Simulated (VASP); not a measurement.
These are HSE06 screened hybrid, VASP's PBE PAW potentials (set 64) (plane waves; VASP) values and carry that method's errors.

Input for VASP

KPOINTS:
```
Automatic mesh
0
Gamma
1 1 1
0 0 0
```

### INCAR
```
! general
SYSTEM    =  Al37N36
PREC      =  Normal
ENCUT     =  400
LREAL     =  Auto
LASPH     =  .TRUE.
ISYM      =  0

! electronic loop
EDIFF     =  1E-5
NELM      =  50
NELMIN    =  4
ALGO      =  Normal

! smearing
ISMEAR    =  0
SIGMA     =  0.05

! functional
GGA       =  PE
LHFCALC   =  .TRUE.
AEXX      =  0.25
HFSCREEN  =  0.2
PRECFOCK  =  Fast

! spin
ISPIN     =  2
MAGMOM    =  73*0.0137
NUPDOWN   =  1

! ions
ISIF      =  0

! output
LWAVE     =  .FALSE.
LCHARG    =  .FALSE.
LORBIT    =  10
```

**POSCAR**
```
Al37N36
1
    4.6932676572    -8.1289780182     0.0000000000
    4.6932676572     8.1289780182     0.0000000000
    0.0000000000     0.0000000000    10.0192026154
Al N
37 36
Direct
  0.2188793363   0.1043663632   0.2367641668
  0.1067418902   0.2198944991   0.0024688624
  0.2110367777   0.0885842665   0.7721748954
  0.1197123839   0.2263429242   0.4697858670
  0.2189197688   0.4476048203   0.2368279081
  0.1071705983   0.5592066030   0.0028020805
  0.2109789880   0.4552979141   0.7720893084
  0.1100853825   0.5562487622   0.4965152090
  0.2216735592   0.7773497915   0.2510748927
  0.1071334909   0.8809613705   0.0028197387
  0.2226206862   0.7777779726   0.7477468919
  0.1100794057   0.8868741114   0.4965030302
  0.5570535628   0.1093749157   0.2488250513
  0.4465639711   0.2199368244   0.0025456648
  0.5556054978   0.1107101116   0.7493507854
  0.4400296060   0.2261495727   0.4701638539
  0.5619605005   0.4475550558   0.2370063884
  0.4465431756   0.5596476114   0.0025426880
  0.5776373781   0.4552532528   0.7718999811
  0.4400328984   0.5469410393   0.4703987411
  0.5570386484   0.7807742089   0.2488200794
  0.4442787911   0.8886376830   0.9992299503
  0.5555827935   0.7777362509   0.7493809779
  0.4437289763   0.8883809782   0.4987912568
  0.8856175987   0.1093699858   0.2487687176
  0.7777216688   0.2221060327   0.9992558043
  0.8885486189   0.1107384321   0.7494412626
  0.7780540962   0.2226730186   0.4987861451
  0.8889849184   0.4447000578   0.2510735522
  0.7853167796   0.5591917107   0.0027958094
  0.8885467634   0.4437310764   0.7477617198
  0.7794096612   0.5562458791   0.4965501450
  0.8889707897   0.7773775209   0.2511071328
  0.7776959300   0.8886595105   0.9992421619
  0.8885274892   0.7778072858   0.7477676912
  0.7780180295   0.8884477239   0.4987901817
  0.3328688630   0.3328256989   0.6364111915
  0.2145705136   0.0956717210   0.4229850222
  0.1083215489   0.2207058476   0.1917904557
  0.2199779201   0.1064861562   0.9555613190
  0.1205953308   0.2267697695   0.7096047156
  0.2146480862   0.4519304691   0.4230631566
  0.1074791215   0.5588842664   0.1888679380
  0.2199854440   0.4464927962   0.9555502499
  0.1098304456   0.5565031189   0.6894857467
  0.2222628499   0.7776557377   0.4415550983
  0.1074221191   0.8815993136   0.1888658188
  0.2227288075   0.7778834943   0.9381831176
  0.1098228588   0.8862855979   0.6894875133
  0.5550327477   0.1113752348   0.4408831930
  0.4457473121   0.2207683287   0.1917888387
  0.5560531023   0.1103037439   0.9403627949
  0.4395489032   0.2267267266   0.7090276984
  0.5704253328   0.4517951138   0.4232781076
  0.4457591956   0.5581158134   0.1917605909
  0.5598539335   0.4464366754   0.9553547721
  0.4394969602   0.5457149748   0.7088710227
  0.5550684477   0.7767920638   0.4408990788
  0.4432669143   0.8881732243   0.1902850253
  0.5560397045   0.7787182521   0.9403266008
  0.4446131938   0.8887623867   0.6900252850
  0.8898010411   0.1114319194   0.4408594044
  0.7782183164   0.2231334714   0.1902901437
  0.8875806257   0.1103062137   0.9404238245
  0.7775794518   0.2217476525   0.6900346558
  0.8886824306   0.4441346896   0.4415502801
  0.7846824662   0.5589141295   0.1889056455
  0.8884819573   0.4436469712   0.9381879139
  0.7800680364   0.5565433245   0.6894753677
  0.8886684921   0.7776371336   0.4415708385
  0.7781968761   0.8881773036   0.1902955260
  0.8884639784   0.7778804945   0.9381859245
  0.7775412600   0.8887800327   0.6900135311
```

POTCAR, in this order: Al N (PBE.64 set). Program: vasp_gam. Read from the step before: WAVECAR.

The supercell is sampled at Γ alone, which is coarse: total energies, pressure and levels can be off, energies of defects by several tenths of an eV.

Task: What does the run give for the energy per atom (σ→0)?

Result: 
```
Property                        Value
---------------------  --------------
energy per atom (σ→0)  -8.505 eV/atom
```

**OSZICAR**
```
...
DAV:   4    -0.620839273942E+03    0.80177E-02   -0.49292E-03   816   0.164E-01    0.128E+01
DAV:   5    -0.620836692052E+03    0.25819E-02   -0.86072E-04   801   0.658E-02    0.749E+00
DAV:   6    -0.620835799503E+03    0.89255E-03   -0.32769E-04   794   0.453E-02    0.433E+00
DAV:   7    -0.620835515512E+03    0.28399E-03   -0.10731E-04   810   0.268E-02    0.250E+00
DAV:   8    -0.620835423130E+03    0.92382E-04   -0.29089E-05   592   0.163E-02    0.145E+00
DAV:   9    -0.620835395898E+03    0.27231E-04   -0.18533E-05   442   0.127E-02    0.833E-01
DAV:  10    -0.620835389745E+03    0.61530E-05   -0.61483E-06   432   0.683E-03
   1 F= -.62083539E+03 E0= -.62083539E+03  d E =-.578277E-16  mag=     1.0000
```

The cell is a supercell with a defect, built from AlN (wurtzite): Al_i. The cell's shape comes from a PBE relaxation.
